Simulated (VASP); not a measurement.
Calculation: PBEsol GGA, VASP's PBE PAW potentials (set 64) (plane waves; VASP 6.6.1).

A VASP calculation is set up with these files.

**KPOINTS**
```
K-points
0
Gamma
  1 1 1
0 0 0
```

File POSCAR:
```
Ba atom
12.0
  1.0000000000   0.0000000000   0.0000000000
  0.0000000000   1.0416666667   0.0000000000
  0.0000000000   0.0000000000   1.0833333333
Ba
1
Cartesian
  0.0000000000   0.0000000000   0.0000000000
```

### INCAR
```
SYSTEM = Ba atom
PREC = Normal
ENCUT = 520
EDIFF = 1E-6
NELM = 200
ALGO = All
LREAL = .FALSE.
LASPH = .TRUE.
ISMEAR = 0
SIGMA = 0.01
GGA = PS
LMAXMIX = 4
ISPIN = 2
MAGMOM = 0
LORBIT = 10
LWAVE = .FALSE.
LCHARG = .FALSE.
ISYM = 0
NUPDOWN = 0
```

POTCAR, in this order: Ba_sv (PBE.64 set). Program: vasp_gam. Read from the step before: WAVECAR.

What VASP printed:

File OUTCAR:
```
 ion  position               nearest neighbor table
   1  0.000  0.000  0.000-
 Subroutine IBZKPT returns following result:
 Found      1 irreducible k-points:

 Following reciprocal coordinates:
            Coordinates               Weight
  0.000000  0.000000  0.000000      1.000000
   k-points           NKPTS =      1   k-points in BZ     NKDIM =      1   number of bands    NBANDS=      9
   number of dos      NEDOS =    301   number of ions     NIONS =      1
   total plane-waves  NPLWV = 392000
   dimension x,y,z NGX =    70 NGY =   70 NGZ =   80
   dimension x,y,z NGXF=   140 NGYF=  140 NGZF=  160
   ions per type =               1
   PREC   = normal    normal or accurate (medium, high low for compatibility)
   ISTART =      1    job   : 0-new  1-cont  2-samecut
   ICHARG =      0    charge: 1-file 2-atom 10-const
   ISPIN  =      2    spin polarized calculation?
   LNONCOLLINEAR =      F non collinear calculations
   LSORBIT =      F    spin-orbit coupling
   INIWAV =      1    electr: 0-lowe 1-rand  2-diag
   ENCUT  =  520.0 eV  38.22 Ry    6.18 a.u.  22.31 23.24 24.17*2*pi/ulx,y,z
   NELM   =    200;   NELMIN=  2; NELMDL=  0     # of ELM steps
   EDIFF  = 0.1E-05   stopping-criterion for ELM
   LREAL  =      F    real-space projection
   NLSPLINE    = F    spline interpolate recip. space projectors
   LMAXMIX     =    4 max onsite mixed and CHGCAR
   VOSKOWN=      0    Vosko Wilk Nusair interpolation
   EDIFFG = 0.1E-04   stopping-criterion for IOM
   NSW    =      0    number of steps for IOM
   NBLOCK =      1;   KBLOCK =      1    inner block; outer block
   IBRION =     -1    ionic relax: 0-MD 1-quasi-New 2-CG
   NFREE  =      0    steps in history (QN), initial steepest desc. (CG)
   ISIF   =      2    stress and relaxation
   ISYM   =      0    0-nonsym 1-usesym 2-fastsym
   TEIN   =    0.0    initial temperature
   TEBEG  =    0.0;   TEEND  =   0.0 temperature during run
   SMASS  =  -3.00    Nose mass-parameter (am)
   PSTRESS=    0.0 pullay stress
   NELECT =      10.0000    total number of electrons
...
```

File OSZICAR:
```
       N       E                     dE             d eps       ncg     rms           ort
SDA:   1    -0.431655540380E-01   -0.43166E-01    0.00000E+00     9   0.309E-02   0.000E+00
CGA:   2    -0.446348278412E-01   -0.14693E-02   -0.14780E-02     9   0.508E-03  -0.316E-04
CGA:   3    -0.447718488176E-01   -0.13702E-03   -0.13649E-03     9   0.200E-03   0.122E-04
CGA:   4    -0.448280101450E-01   -0.56161E-04   -0.56363E-04     9   0.866E-04  -0.463E-05
CGA:   5    -0.448486092350E-01   -0.20599E-04   -0.20620E-04     9   0.494E-04  -0.292E-05
CGA:   6    -0.448614392739E-01   -0.12830E-04   -0.12883E-04     9   0.151E-04  -0.163E-05
CGA:   7    -0.448650838134E-01   -0.36445E-05   -0.36489E-05     9   0.623E-05  -0.492E-06
CGA:   8    -0.448668656453E-01   -0.17818E-05   -0.18066E-05     9   0.253E-05  -0.430E-06
CGA:   9    -0.448675789277E-01   -0.71328E-06   -0.72930E-06     9   0.959E-06  -0.261E-06
   1 F= -.44867579E-01 E0= -.44867579E-01  d E =-.391677E-23  mag=    -0.0000
```

**OUTCAR**
```
------------------------ aborting loop because EDIFF is reached ----------------------------------------
  FORCE on cell =-STRESS in cart. coord.  units (eV):
  Direction    XX          YY          ZZ          XY          YZ          ZX
  --------------------------------------------------------------------------------------
  Total       -0.0573063     -0.0374909     -0.0231474     -0.0000016      0.0000006      0.0000014
  in kB       -0.0470845     -0.0308036     -0.0190186     -0.0000013      0.0000005      0.0000011
  external PRESSURE =      -0.0323022 kB  Pullay stress =       0.0000000 kB
  volume of cell :     1950.00
      direct lattice vectors                 reciprocal lattice vectors
    12.000000000  0.000000000  0.000000000     0.083333333  0.000000000  0.000000000
     0.000000000 12.500000000  0.000000000     0.000000000  0.080000000  0.000000000
     0.000000000  0.000000000 13.000000000     0.000000000  0.000000000  0.076923077
 POSITION                                       TOTAL-FORCE (eV/Angst)
 -----------------------------------------------------------------------------------
      0.00000      0.00000      0.00000         0.000004      0.000002      0.000000
 -----------------------------------------------------------------------------------
    total drift:                                0.000004      0.000002      0.000000
  FREE ENERGIE OF THE ION-ELECTRON SYSTEM (eV)
  ---------------------------------------------------
  free  energy   TOTEN  =        -0.0448675789 eV

  energy  without entropy=       -0.0448675789  energy(sigma->0) =       -0.04486758

 total charge

# of ion       s       p       d       tot
------------------------------------------
    1        2.170   5.555   0.000   7.725

 magnetization (x)

# of ion       s       p       d       tot
------------------------------------------
    1       -0.000   0.000  -0.000  -0.000
```
(Selected blocks of OUTCAR.)

The atom is in its closed-shell 6s² ground state, with no moment.

The cell is a free atom in a box.
